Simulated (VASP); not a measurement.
Input:

```yaml
crystal:
  lattice:
    - [1.39043, -2.37023, 0.00000]
    - [1.39043, 2.37023, 0.00000]
    - [0.00000, 0.00000, 4.51287]
  atoms:
    - { symbol: Tc, position: [0.33333, 0.66667, 0.25000] }
    - { symbol: Tc, position: [0.69333, 0.35999, 0.75000] }
```

Level of theory: PBE GGA, VASP's PBE PAW potentials (set 64) (plane waves; VASP). Numerical set-up: 400 eV cut-off, 14×14×7 Γ-centred mesh, first-order Methfessel-Paxton smearing of 0.10 eV, potentials Tc_pv.

**Question.** Which forces act on the atoms, in eV/Å?

**Answer.** 
| atom | Fx | Fy | Fz |
|---|---|---|---|
| Tc1 | 0.196 | 0.079 | 0.000 |
| Tc2 | -0.196 | -0.079 | 0.000 |

**Question.** Give the stress tensor in GPa (positive for a compressed cell).

**Answer.** 
```
 -9.36   -1.40    0.00
 -1.40   -4.98    0.00
  0.00    0.00  -15.11
```
The pressure is its mean diagonal, -9.81 GPa.

The compound is Tc in the hcp structure. The cell was not relaxed at this level, atoms are displaced from their ideal sites.
